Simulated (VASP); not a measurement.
# InSe: phonons from a supercell, part 2 of 4

Aim: the phonon dispersion and thermal properties of InSe. The start is a cell from a database of measured crystal structures.

VASP 6.6.1; LDA; plane waves and PAW (In, Se).

So far. Step 2 (Relax the host): The run ended after 21 ionic steps, 1.817 eV below its first step, once forces and stress met EDIFFG = -0.02.

The database entry behind the starting cell differs from later determinations by our own check (c about 1.7 % long), so it need not match the best structure at ambient conditions.

### 3. Relax the host again, on a new basis

The volume changed by more than 5 %, so the plane waves of the start no longer fit; a second relaxation removes that error.

INCAR

```
SYSTEM = InSe
PREC = Accurate
ENCUT = 350
EDIFF = 1E-06
NELM = 120
ISMEAR = 0
SIGMA = 0.05
LREAL = .FALSE.
ALGO = Normal
GGA = CA
NBANDS = 26
LORBIT = 11
LWAVE = .FALSE.
LCHARG = .FALSE.
KPAR = 4
IBRION = 2
NSW = 30
ISIF = 3
EDIFFG = -0.02
POTIM = 0.4
```

POSCAR

```
InSe
1.0
    3.9868900092      0.0000000000      0.0000000000
   -1.9934450046      3.4527480301      0.0000000000
    0.0000000000      0.0000000000     16.4313493454
In Se
4 4
Direct
    0.6666666667      0.3333333333      0.8332313017
    0.3333333333      0.6666666667      0.3332313017
    0.6666666667      0.3333333333      0.6667686983
    0.3333333333      0.6666666667      0.1667686983
    0.6666666667      0.3333333333      0.4112569962
    0.3333333333      0.6666666667      0.9112569962
    0.6666666667      0.3333333333      0.0887430038
    0.3333333333      0.6666666667      0.5887430038
```

KPOINTS

```
Automatic mesh
0
Gamma
6 6 2
0 0 0
```

Potentials, in the order of the species: In and Se (LDA family, release 64).

Run with:

```bash
> mpirun -np 4 vasp_std
```

The log of the run:

```text
[... set-up lines as in an earlier step ...]
 entering main loop
       N       E                     dE             d eps       ncg     rms          rms(c)
DAV:   1     0.147843968054E+03    0.14784E+03   -0.10368E+04   728   0.804E+02
DAV:   2    -0.190392797239E+02   -0.16688E+03   -0.16079E+03   936   0.154E+02
DAV:   3    -0.342034805407E+02   -0.15164E+02   -0.15067E+02   944   0.514E+01
DAV:   4    -0.344432502271E+02   -0.23977E+00   -0.23941E+00   866   0.737E+00
DAV:   5    -0.344472696420E+02   -0.40194E-02   -0.40167E-02   970   0.901E-01    0.102E+01
DAV:   6    -0.335415873535E+02    0.90568E+00   -0.12988E+00   844   0.425E+00    0.627E+00
DAV:   7    -0.333637975184E+02    0.17779E+00   -0.69629E-01   802   0.278E+00    0.107E+00
DAV:   8    -0.333472854044E+02    0.16512E-01   -0.54676E-02   856   0.983E-01    0.624E-01
DAV:   9    -0.333456848112E+02    0.16006E-02   -0.10457E-02   872   0.427E-01    0.159E-01
DAV:  10    -0.333455996349E+02    0.85176E-04   -0.42949E-04   926   0.906E-02    0.888E-02
DAV:  11    -0.333455959125E+02    0.37224E-05   -0.15144E-04   862   0.502E-02    0.174E-02
DAV:  12    -0.333455959804E+02   -0.67867E-07   -0.49172E-06   904   0.915E-03
   1 F= -.33345596E+02 E0= -.33345596E+02  d E =-.333456E+02
 curvature:   0.00 expect dE= 0.000E+00 dE for cont linesearch  0.000E+00
 trial: gam= 0.00000 g(F)=  0.112E-04 g(S)=  0.139E-03 ort = 0.000E+00 (trialstep = 0.100E+01)
 search vector abs. value=  0.151E-03
 reached required accuracy - stopping structural energy minimisation
```

Wall time 23 s (4 MPI ranks of AMD EPYC 7R43, shared host); peak memory 0.71 GiB.

From OUTCAR (step 3):

```text
  LATTYP: Found a hexagonal cell.
 ALAT       =     3.9868900092
 C/A-ratio  =     4.1213450352

 Found     14 irreducible k-points:

   k-points           NKPTS =     14   k-points in BZ     NKDIM =     14   number of bands    NBANDS=     26

   dimension x,y,z NGX =    24 NGY =   24 NGZ =  100
   dimension x,y,z NGXF=    48 NGYF=   48 NGZF=  200

   ENCUT  =  350.0 eV  25.72 Ry    5.07 a.u.   6.08  6.08 25.06*2*pi/ulx,y,z

   NELECT =      36.0000    total number of electrons

 E-fermi :   3.3407

 k-point     1 :       0.0000    0.0000    0.0000
  band No.  band energies     occupation
    ...
     14       1.9952      2.00000
     15       1.9952      2.00000
     16       2.0802      2.00000
     17       2.0802      2.00000
     18       3.2058      1.99986
     19       3.4757      0.00014
     20       4.9710      0.00000
     21       5.2347      0.00000
     22       5.2526      0.00000
     23       7.3043      0.00000
    ...

 k-point     2 :       0.1667    0.0000    0.0000
  band No.  band energies     occupation
    ...
     14       1.4947      2.00000
     15       1.6961      2.00000
     16       1.8248      2.00000
     17       2.0254      2.00000
     18       2.9583      2.00000
     19       4.8007      0.00000
     20       5.3650      0.00000
     21       5.6814      0.00000
     22       6.0458      0.00000
     23       6.6655      0.00000
    ...

  Total       -0.1056574     -0.1056574     -0.0811243      0.0000000      0.0000000      0.0000000
  in kB       -0.7484072     -0.7484072     -0.5746310      0.0000000      0.0000000      0.0000000
  external PRESSURE =      -0.6904818 kB  Pullay stress =       0.0000000 kB

  energy-cutoff  :      350.00
  volume of cell :      226.19
      direct lattice vectors                 reciprocal lattice vectors
     3.986890009  0.000000000  0.000000000     0.250822069  0.144812189  0.000000000
    -1.993445005  3.452748030  0.000000000     0.000000000  0.289624378  0.000000000
     0.000000000  0.000000000 16.431349345     0.000000000  0.000000000  0.060859274

 POSITION                                       TOTAL-FORCE (eV/Angst)
 -----------------------------------------------------------------------------------
      1.99345      1.15092     13.69111        -0.000000      0.000000     -0.006087
     -0.00000      2.30183      5.47544        -0.000000     -0.000000     -0.006087
      1.99345      1.15092     10.95591         0.000000      0.000000      0.006087
     -0.00000      2.30183      2.74023        -0.000000     -0.000000      0.006087
      1.99345      1.15092      6.75751        -0.000000      0.000000     -0.005952
     -0.00000      2.30183     14.97318         0.000000     -0.000000     -0.005952
      1.99345      1.15092      1.45817        -0.000000      0.000000      0.005952
     -0.00000      2.30183      9.67384         0.000000     -0.000000      0.005952
 -----------------------------------------------------------------------------------
    total drift:                               -0.000000      0.000000     -0.000000

  FREE ENERGIE OF THE ION-ELECTRON SYSTEM (eV)
  ---------------------------------------------------
  free  energy   TOTEN  =       -33.3455959804 eV

  energy  without entropy=      -33.3455954424  energy(sigma->0) =      -33.34559571

 total charge
# of ion       s       p       d       tot
------------------------------------------
    1        1.235   1.336   0.187   2.758
    2        1.235   1.336   0.187   2.758
    3        1.235   1.336   0.187   2.758
    4        1.235   1.336   0.187   2.758
    5        1.481   2.330   0.021   3.833
    6        1.481   2.330   0.021   3.833
    7        1.481   2.330   0.021   3.833
    8        1.481   2.330   0.021   3.833
--------------------------------------------------
tot         10.863  14.666   0.833  26.362

[... 3 parts as in an earlier step ...]

[... 7 further parts left out ...]
```

CONTCAR:

```
InSe
   1.00000000000000
     3.9868900092000001    0.0000000000000000    0.0000000000000000
    -1.9934450046000001    3.4527480301000000    0.0000000000000000
     0.0000000000000000    0.0000000000000000   16.4313493454000010
  In              Se
     4     4
Direct
     0.6666666667000030    0.3333333332999970    0.8332313017000033
     0.3333333332999970    0.6666666667000030    0.3332313017000033
     0.6666666667000030    0.3333333332999970    0.6667686982999967
     0.3333333332999970    0.6666666667000030    0.1667686982999967
     0.6666666667000030    0.3333333332999970    0.4112569962000023
     0.3333333332999970    0.6666666667000030    0.9112569962000023
     0.6666666667000030    0.3333333332999970    0.0887430037999977
     0.3333333332999970    0.6666666667000030    0.5887430037999977
```

Little changed from the start: no atom moved by 0.005 Å and no cell edge by 0.1 %.

This step gave:

* electronic cycles: 12
* free energy (TOTEN): -33.35 eV
* Fermi energy: 3.341 eV
* pressure: -0.06905 GPa
* gap on the k-mesh: 0.2699 eV
* least direct gap on the k-mesh: 0.2699 eV

The start already met the threshold, so nothing moved.

### 4. Tight relaxation

Force constants are second derivatives, so residual forces and stress must first be far smaller than in an ordinary relaxation. Mesh differs from the relaxation before, which can move the cell too.

INCAR

```
SYSTEM = InSe
PREC = Accurate
ENCUT = 350
EDIFF = 1E-08
NELM = 120
ISMEAR = 0
SIGMA = 0.05
LREAL = .FALSE.
ALGO = Fast
GGA = CA
NBANDS = 26
LORBIT = 11
LWAVE = .FALSE.
LCHARG = .FALSE.
KPAR = 4
IBRION = 1
NSW = 30
ISIF = 3
EDIFFG = -0.002
POTIM = 0.4
```

POSCAR is that of step 3.

KPOINTS

```
Automatic mesh
0
Gamma
8 8 2
0 0 0
```

Run with:

```bash
> mpirun -np 4 vasp_std
```

The log of the run:

```text
[... set-up lines as in an earlier step ...]
 entering main loop
       N       E                     dE             d eps       ncg     rms          rms(c)
DAV:   1     0.149788531745E+03    0.14979E+03   -0.10418E+04  1040   0.806E+02
DAV:   2    -0.191559685030E+02   -0.16894E+03   -0.16330E+03  1376   0.153E+02
DAV:   3    -0.342231299627E+02   -0.15067E+02   -0.14966E+02  1354   0.515E+01
DAV:   4    -0.344513182073E+02   -0.22819E+00   -0.22786E+00  1226   0.725E+00
DAV:   5    -0.344549009404E+02   -0.35827E-02   -0.35782E-02  1402   0.864E-01    0.102E+01
RMM:   6    -0.335492059148E+02    0.90570E+00   -0.10983E+00  1040   0.321E+00    0.597E+00
RMM:   7    -0.333971347817E+02    0.15207E+00   -0.89944E-01  1040   0.279E+00    0.126E+00
RMM:   8    -0.333593550176E+02    0.37780E-01   -0.16151E-01  1040   0.151E+00    0.285E-01
RMM:   9    -0.333572853112E+02    0.20697E-02   -0.12760E-02  1040   0.556E-01    0.221E-01
RMM:  10    -0.333576202076E+02   -0.33490E-03   -0.25633E-03  1089   0.207E-01    0.995E-02
RMM:  11    -0.333576223303E+02   -0.21226E-05   -0.63008E-04  1046   0.109E-01    0.393E-02
RMM:  12    -0.333575971853E+02    0.25145E-04   -0.18102E-04  1055   0.532E-02    0.233E-02
RMM:  13    -0.333576031239E+02   -0.59386E-05   -0.58131E-05  1073   0.266E-02    0.159E-02
RMM:  14    -0.333576014133E+02    0.17105E-05   -0.11534E-05  1040   0.140E-02    0.164E-02
RMM:  15    -0.333576015842E+02   -0.17088E-06   -0.29397E-06  1062   0.667E-03    0.141E-02
RMM:  16    -0.333576014237E+02    0.16055E-06   -0.53048E-07  1065   0.288E-03    0.277E-03
RMM:  17    -0.333576014243E+02   -0.65211E-09   -0.16762E-07  1041   0.149E-03    0.142E-03
RMM:  18    -0.333576014281E+02   -0.37667E-08   -0.35552E-08   807   0.718E-04
   1 F= -.33357601E+02 E0= -.33357601E+02  d E =-.333576E+02
 BRION: g(F)=  0.141E-04 g(S)=  0.290E-03
 bond charge predicted
       N       E                     dE             d eps       ncg     rms          rms(c)
DAV:   1    -0.333581344560E+02   -0.53303E-03   -0.80842E-03  1296   0.370E-01    0.112E-01
RMM:   2    -0.333578008611E+02    0.33359E-03   -0.60528E-04  1040   0.955E-02    0.437E-02
RMM:   3    -0.333577499527E+02    0.50908E-04   -0.28848E-04  1040   0.626E-02    0.134E-02
RMM:   4    -0.333577430192E+02    0.69335E-05   -0.24363E-05  1043   0.238E-02    0.869E-03
RMM:   5    -0.333577416988E+02    0.13204E-05   -0.74634E-06  1041   0.113E-02    0.542E-03
RMM:   6    -0.333577418930E+02   -0.19415E-06   -0.31265E-06  1068   0.617E-03    0.266E-03
RMM:   7    -0.333577416679E+02    0.22506E-06   -0.65817E-07  1043   0.327E-03    0.558E-04
RMM:   8    -0.333577416804E+02   -0.12473E-07   -0.18377E-07  1051   0.158E-03    0.821E-04
RMM:   9    -0.333577416822E+02   -0.18449E-08   -0.26372E-08   756   0.657E-04
   2 F= -.33357742E+02 E0= -.33357742E+02  d E =-.140254E-03
[... from here on, the cycles between the ionic steps are left out ...]
   3 F= -.33357776E+02 E0= -.33357776E+02  d E =-.344542E-04
   4 F= -.33357810E+02 E0= -.33357810E+02  d E =-.340072E-04
   5 F= -.33357828E+02 E0= -.33357828E+02  d E =-.181472E-04
   6 F= -.33357831E+02 E0= -.33357831E+02  d E =-.320860E-05
   7 F= -.33357834E+02 E0= -.33357834E+02  d E =-.290610E-05
   8 F= -.33357826E+02 E0= -.33357826E+02  d E =0.883000E-05
   9 F= -.33357829E+02 E0= -.33357829E+02  d E =-.345420E-05
  10 F= -.33357818E+02 E0= -.33357818E+02  d E =0.108326E-04
 BRION: g(F)=  0.262E-05 g(S)=  0.525E-06
 BRIONS problems: POTIM should be increased
 retain N=  1 mean eig=16.06
 eig:  16.064
 bond charge predicted
       N       E                     dE             d eps       ncg     rms          rms(c)
DAV:   1    -0.333578374534E+02   -0.19261E-04   -0.24762E-02  1040   0.650E-01    0.703E-02
RMM:   2    -0.333578573194E+02   -0.19866E-04   -0.12428E-03  1040   0.153E-01    0.240E-02
RMM:   3    -0.333578514491E+02    0.58702E-05   -0.15069E-04  1046   0.612E-02    0.195E-02
RMM:   4    -0.333578439592E+02    0.74899E-05   -0.37893E-05  1040   0.271E-02    0.722E-03
RMM:   5    -0.333578441077E+02   -0.14850E-06   -0.66532E-06  1054   0.117E-02    0.365E-03
RMM:   6    -0.333578441849E+02   -0.77156E-07   -0.15689E-06  1079   0.482E-03    0.125E-03
RMM:   7    -0.333578441744E+02    0.10424E-07   -0.31107E-07  1043   0.242E-03    0.775E-04
RMM:   8    -0.333578441814E+02   -0.69110E-08   -0.66446E-08   911   0.105E-03
  11 F= -.33357844E+02 E0= -.33357844E+02  d E =-.259841E-04
 BRION: g(F)=  0.180E-06 g(S)=  0.192E-06
 BRIONS problems: POTIM should be increased
 retain N=  1 mean eig=16.00
 eig:  16.005
 reached required accuracy - stopping structural energy minimisation
```

Wall time 3.1 min (4 MPI ranks); peak memory 0.83 GiB; 12 min of CPU time.

Parts of OUTCAR (step 4):

```text
 Found     20 irreducible k-points:

   k-points           NKPTS =     20   k-points in BZ     NKDIM =     20   number of bands    NBANDS=     26

   NELECT =      36.0000    total number of electrons

 E-fermi :   3.3550

 k-point     1 :       0.0000    0.0000    0.0000
  band No.  band energies     occupation
    ...
     14       2.0117      2.00000
     15       2.0117      2.00000
     16       2.0965      2.00000
     17       2.0965      2.00000
     18       3.2071      1.99997
     19       3.5029      0.00003
     20       4.9914      0.00000
     21       5.2626      0.00000
     22       5.2756      0.00000
     23       7.3300      0.00000
    ...

 k-point     2 :       0.1250    0.0000    0.0000
  band No.  band energies     occupation
    ...
     14       1.6399      2.00000
     15       1.8326      2.00000
     16       1.9445      2.00000
     17       1.9812      2.00000
     18       3.0961      2.00000
     19       4.4756      0.00000
     20       5.3194      0.00000
     21       5.8317      0.00000
     22       5.9913      0.00000
     23       6.6595      0.00000
    ...

  Total       -0.0044566     -0.0044566      0.0002931      0.0000000     -0.0000000      0.0000000
  in kB       -0.0316143     -0.0316143      0.0020790      0.0000000     -0.0000000      0.0000000
  external PRESSURE =      -0.0203832 kB  Pullay stress =       0.0000000 kB

  energy-cutoff  :      350.00
  volume of cell :      225.85
      direct lattice vectors                 reciprocal lattice vectors
     3.981814857 -0.000000000 -0.000000000     0.251141762  0.144996764 -0.000000000
    -1.990907429  3.448352820  0.000000000     0.000000000  0.289993528  0.000000000
     0.000000000 -0.000000000 16.448855030     0.000000000 -0.000000000  0.060794505

 POSITION                                       TOTAL-FORCE (eV/Angst)
 -----------------------------------------------------------------------------------
      1.99091      1.14945     13.70311         0.000000     -0.000000     -0.001075
     -0.00000      2.29890      5.47868        -0.000000      0.000000     -0.001075
      1.99091      1.14945     10.97017         0.000000     -0.000000      0.001075
     -0.00000      2.29890      2.74574        -0.000000      0.000000      0.001075
      1.99091      1.14945      6.76319        -0.000000     -0.000000      0.000110
     -0.00000      2.29890     14.98762        -0.000000      0.000000      0.000110
      1.99091      1.14945      1.46124         0.000000     -0.000000     -0.000110
     -0.00000      2.29890      9.68567         0.000000      0.000000     -0.000110
 -----------------------------------------------------------------------------------
    total drift:                               -0.000000      0.000000     -0.000000

  FREE ENERGIE OF THE ION-ELECTRON SYSTEM (eV)
  ---------------------------------------------------
  free  energy   TOTEN  =       -33.3578441814 eV

  energy  without entropy=      -33.3578441113  energy(sigma->0) =      -33.35784415

 total charge
# of ion       s       p       d       tot
------------------------------------------
    1        1.236   1.340   0.188   2.763
    2        1.236   1.340   0.188   2.763
    3        1.236   1.340   0.188   2.763
    4        1.236   1.340   0.188   2.763
    5        1.481   2.330   0.022   3.833
    6        1.481   2.330   0.022   3.833
    7        1.481   2.330   0.022   3.833
    8        1.481   2.330   0.022   3.833
--------------------------------------------------
tot         10.866  14.680   0.837  26.382

[... 7 parts as in an earlier step ...]

[... 6 further parts left out ...]
```

CONTCAR:

```
InSe
   1.00000000000000
     3.9818148571973508   -0.0000000000000000   -0.0000000000000000
    -1.9909074285986754    3.4483528195374902    0.0000000000000000
     0.0000000000000000   -0.0000000000000000   16.4488550304367749
  In              Se
     4     4
Direct
     0.6666666667000030    0.3333333332999970    0.8330739358009118
     0.3333333332999970    0.6666666667000030    0.3330739358009120
     0.6666666667000030    0.3333333332999970    0.6669260641990882
     0.3333333332999970    0.6666666667000030    0.1669260641990876
     0.6666666667000030    0.3333333332999970    0.4111647280795786
     0.3333333332999970    0.6666666667000030    0.9111647280795787
     0.6666666667000030    0.3333333332999970    0.0888352719204209
     0.3333333332999970    0.6666666667000030    0.5888352719204213
```

The steps of the relaxation:

| step | energy less that of the first step (eV) | largest force (eV/Å) | pressure (GPa) | volume (Å³) |
| --- | --- | --- | --- | --- |
| 1 | 0.0000 | 0.0080 | -0.09 | 226.19 |
| 2 | -0.0001 | 0.0168 | 0.02 | 225.75 |
| 3 | -0.0002 | 0.0096 | 0.00 | 225.80 |
| 4 | -0.0002 | 0.0068 | 0.01 | 225.73 |
| 5 | -0.0002 | 0.0031 | 0.01 | 225.69 |
| 6 | -0.0002 | 0.0026 | 0.00 | 225.73 |
| 7 | -0.0002 | 0.0022 | 0.00 | 225.74 |
| 8 | -0.0002 | 0.0034 | 0.00 | 225.70 |
| 9 | -0.0002 | 0.0030 | 0.00 | 225.72 |
| 10 | -0.0002 | 0.0040 | 0.00 | 225.67 |
| 11 | -0.0002 | 0.0011 | 0.00 | 225.85 |

| conventional cell, symmetrised | before | after | change |
| --- | --- | --- | --- |
| a (Å) | 3.987 | 3.982 | -0.1 % |
| b (Å) | 3.987 | 3.982 | -0.1 % |
| c (Å) | 16.431 | 16.449 | +0.1 % |
| volume (Å³/atom) | 28.27 | 28.23 | -0.1 % |

Final coordinates:

```cif
data_structure
_symmetry_space_group_name_H-M 'P 1'
_symmetry_Int_Tables_number 1
_cell_length_a 3.9818
_cell_length_b 3.9818
_cell_length_c 16.4489
_cell_angle_alpha 90.000
_cell_angle_beta 90.000
_cell_angle_gamma 120.000
_cell_volume 225.85
loop_
_atom_site_label
_atom_site_type_symbol
_atom_site_fract_x
_atom_site_fract_y
_atom_site_fract_z
_atom_site_occupancy
In1 In 0.66667 0.33333 0.83307 1
In2 In 0.33333 0.66667 0.33307 1
In3 In 0.66667 0.33333 0.66693 1
In4 In 0.33333 0.66667 0.16693 1
Se5 Se 0.66667 0.33333 0.41116 1
Se6 Se 0.33333 0.66667 0.91116 1
Se7 Se 0.66667 0.33333 0.08884 1
Se8 Se 0.33333 0.66667 0.58884 1
```

Numbers from this step:

| Property | Result |
| --- | --- |
| electronic cycles | 83 |
| free energy (TOTEN) | -33.36 eV |
| Fermi energy | 3.355 eV |
| pressure | -0.002038 GPa |
| gap on the k-mesh | 0.2958 eV |
| least direct gap on the k-mesh | 0.2958 eV |

The run ended after 11 ionic steps, 0.000 eV below its first step, once forces and stress met EDIFFG = -0.002.

(Continued in part 3 of 4.)

[Lines on the potential files, build, host, timing and source positions are cut from VASP's logs without a mark.]

[Logs are printed without paths, hosts, clocks, repeated set-up lines and the standing remarks that a program may print on its own settings, such as how far it seeks lower states.]

[Hosts, paths, dates, database ids (printed as entryN), source tags and the programs' standing remarks are cut or masked in the printed files.]

[Runs that stopped without an error message from VASP are left out.]
